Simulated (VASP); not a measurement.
Method: RPBE GGA, VASP's PBE PAW potentials (set 64) (plane waves; VASP).

The input files of a VASP run:

File POSCAR:
```
TiN
1.0
  0.0000000000   2.1378845919   2.1378845919
  2.1378845919   0.0000000000   2.1378845919
  2.1378845919   2.1378845919   0.0000000000
Ti N
1 1
direct
  0.0000000000   0.0000000000   0.0000000000
  0.5000000000   0.5000000000   0.5000000000
```

### INCAR
```
EDIFFG = -0.01   ! ionic stop
ALGO = Normal   ! blocked Davidson
PREC = Accurate
SYSTEM = TiN
ENCUT = 520   ! plane-wave cut-off (eV)
NELM = 100   ! most electronic steps
ISIF = 3   ! ions, shape and volume
EDIFF = 1E-6   ! SCF stop (eV)
ISMEAR = 1
IBRION = 2   ! conjugate gradients
SIGMA = 0.1   ! width (eV)
GGA = RP   ! RPBE
LWAVE = .FALSE.
LASPH = .TRUE.   ! aspherical one-centre terms
LCHARG = .FALSE.
LREAL = .FALSE.   ! projection in real space or not
LMAXMIX = 4
NSW = 60   ! most ionic steps
```

KPOINTS:
```
Regular mesh
0
Gamma
  13 13 13
0 0 0
```

POTCAR, in this order: Ti_sv N (PBE.64 set). Program: vasp_std.

The run wrote:

OUTCAR:
```
 ion  position               nearest neighbor table
   1  0.000  0.000  0.000-   2 2.14   2 2.14   2 2.14   2 2.14   2 2.14   2 2.14
   2  0.500  0.500  0.500-   1 2.14   1 2.14   1 2.14   1 2.14   1 2.14   1 2.14
  LATTYP: Found a face centered cubic cell.
 ALAT       =     4.2757691838
 Subroutine PRICEL returns:
 Original cell was already a primitive cell.
 Subroutine GETGRP returns: Found 48 space group operations
The static configuration has the point symmetry O_h .
The dynamic configuration has the point symmetry O_h .
 Subroutine INISYM returns: Found 48 space group operations
 Subroutine IBZKPT returns following result:
 Found     84 irreducible k-points:

 Following reciprocal coordinates:
            Coordinates               Weight
  0.000000  0.000000  0.000000      1.000000
  0.076923  0.000000  0.000000      8.000000
  0.153846  0.000000  0.000000      8.000000
  0.230769  0.000000  0.000000      8.000000
  0.307692  0.000000  0.000000      8.000000
  0.384615  0.000000  0.000000      8.000000
  0.461538  0.000000  0.000000      8.000000
  0.076923  0.076923  0.000000      6.000000
  0.153846  0.076923  0.000000     24.000000
  0.230769  0.076923  0.000000     24.000000
  0.307692  0.076923  0.000000     24.000000
  0.384615  0.076923  0.000000     24.000000
  0.461538  0.076923  0.000000     24.000000
 -0.461538  0.076923  0.000000     24.000000
 -0.384615  0.076923  0.000000     24.000000
 -0.307692  0.076923  0.000000     24.000000
 -0.230769  0.076923  0.000000     24.000000
 -0.153846  0.076923  0.000000     24.000000
 -0.076923  0.076923  0.000000     12.000000
  0.153846  0.153846  0.000000      6.000000
  0.230769  0.153846  0.000000     24.000000
  0.307692  0.153846  0.000000     24.000000
  0.384615  0.153846  0.000000     24.000000
  0.461538  0.153846  0.000000     24.000000
 -0.461538  0.153846  0.000000     24.000000
 -0.384615  0.153846  0.000000     24.000000
 -0.307692  0.153846  0.000000     24.000000
 -0.230769  0.153846  0.000000     24.000000
 -0.153846  0.153846  0.000000     12.000000
  0.230769  0.230769  0.000000      6.000000
  0.307692  0.230769  0.000000     24.000000
  0.384615  0.230769  0.000000     24.000000
  0.461538  0.230769  0.000000     24.000000
 -0.461538  0.230769  0.000000     24.000000
 -0.384615  0.230769  0.000000     24.000000
 -0.307692  0.230769  0.000000     24.000000
 -0.230769  0.230769  0.000000     12.000000
  0.307692  0.307692  0.000000      6.000000
  0.384615  0.307692  0.000000     24.000000
  0.461538  0.307692  0.000000     24.000000
   k-points           NKPTS =     84   k-points in BZ     NKDIM =     84   number of bands    NBANDS=     12
   number of dos      NEDOS =    301   number of ions     NIONS =      2
   total plane-waves  NPLWV =  13824
   dimension x,y,z NGX =    24 NGY =   24 NGZ =   24
   dimension x,y,z NGXF=    48 NGYF=   48 NGZF=   48
   ions per type =               1   1
   PREC   = accura    normal or accurate (medium, high low for compatibility)
   ISTART =      0    job   : 0-new  1-cont  2-samecut
   ICHARG =      2    charge: 1-file 2-atom 10-const
   ISPIN  =      1    spin polarized calculation?
   LNONCOLLINEAR =      F non collinear calculations
   LSORBIT =      F    spin-orbit coupling
   INIWAV =      1    electr: 0-lowe 1-rand  2-diag
   ENCUT  =  520.0 eV  38.22 Ry    6.18 a.u.   5.62  5.62  5.62*2*pi/ulx,y,z
   NELM   =    100;   NELMIN=  2; NELMDL= -5     # of ELM steps
   EDIFF  = 0.1E-05   stopping-criterion for ELM
   LREAL  =      F    real-space projection
   NLSPLINE    = F    spline interpolate recip. space projectors
   LMAXMIX     =    4 max onsite mixed and CHGCAR
...
```

### OSZICAR
```
       N       E                     dE             d eps       ncg     rms          rms(c)
DAV:   1     0.143109379481E+03    0.14311E+03   -0.89142E+03  2016   0.166E+03
DAV:   2    -0.110315134053E+02   -0.15414E+03   -0.14792E+03  2148   0.413E+02
DAV:   3    -0.231686695105E+02   -0.12137E+02   -0.11943E+02  2420   0.117E+02
DAV:   4    -0.238063994365E+02   -0.63773E+00   -0.63599E+00  2792   0.252E+01
DAV:   5    -0.238248021602E+02   -0.18403E-01   -0.18401E-01  2572   0.392E+00    0.177E+01
DAV:   6    -0.189936064161E+02    0.48312E+01   -0.31932E+01  2472   0.702E+01    0.659E+00
DAV:   7    -0.187054633590E+02    0.28814E+00   -0.34667E+00  2432   0.235E+01    0.456E+00
DAV:   8    -0.187648993249E+02   -0.59436E-01   -0.10324E+00  2256   0.147E+01    0.316E+00
DAV:   9    -0.186820750994E+02    0.82824E-01   -0.22164E-01  2244   0.709E+00    0.110E+00
DAV:  10    -0.186772491280E+02    0.48260E-02   -0.65108E-02  2212   0.374E+00    0.426E-01
DAV:  11    -0.186763115963E+02    0.93753E-03   -0.55707E-03  2388   0.947E-01    0.140E-01
DAV:  12    -0.186762236877E+02    0.87909E-04   -0.11776E-03  2644   0.539E-01    0.472E-02
DAV:  13    -0.186762049298E+02    0.18758E-04   -0.23090E-04  2552   0.216E-01    0.172E-02
DAV:  14    -0.186762032167E+02    0.17130E-05   -0.10831E-05  2340   0.452E-02    0.455E-03
DAV:  15    -0.186762029452E+02    0.27158E-06   -0.19556E-06  1972   0.180E-02
   1 F= -.18676203E+02 E0= -.18675984E+02  d E =-.186762E+02
```

File OUTCAR:
```
------------------------ aborting loop because EDIFF is reached ----------------------------------------
  FORCE on cell =-STRESS in cart. coord.  units (eV):
  Direction    XX          YY          ZZ          XY          YZ          ZX
  --------------------------------------------------------------------------------------
  Total        0.0135669      0.0135669      0.0135669     -0.0000000      0.0000000      0.0000000
  in kB        1.1122655      1.1122655      1.1122655     -0.0000000      0.0000000      0.0000000
  external PRESSURE =       1.1122655 kB  Pullay stress =       0.0000000 kB
  volume of cell :       19.54
      direct lattice vectors                 reciprocal lattice vectors
     0.000000000  2.137884592  2.137884592    -0.233876048  0.233876048  0.233876048
     2.137884592  0.000000000  2.137884592     0.233876048 -0.233876048  0.233876048
     2.137884592  2.137884592  0.000000000     0.233876048  0.233876048 -0.233876048
 POSITION                                       TOTAL-FORCE (eV/Angst)
 -----------------------------------------------------------------------------------
      0.00000      0.00000      0.00000         0.000000      0.000000      0.000000
      2.13788      2.13788      2.13788         0.000000      0.000000      0.000000
 -----------------------------------------------------------------------------------
    total drift:                                0.000000     -0.000000     -0.000000
  FREE ENERGIE OF THE ION-ELECTRON SYSTEM (eV)
  ---------------------------------------------------
  free  energy   TOTEN  =       -18.6762029452 eV

  energy  without entropy=      -18.6755456694  energy(sigma->0) =      -18.67598385

 reached required accuracy - stopping structural energy minimisation
```
(Selected blocks of OUTCAR.)

The compound is TiN in the rock salt structure. It was relaxed first. The start is the result of an earlier pass. The electron count is odd and the run is not spin-polarised, which forces a metal.
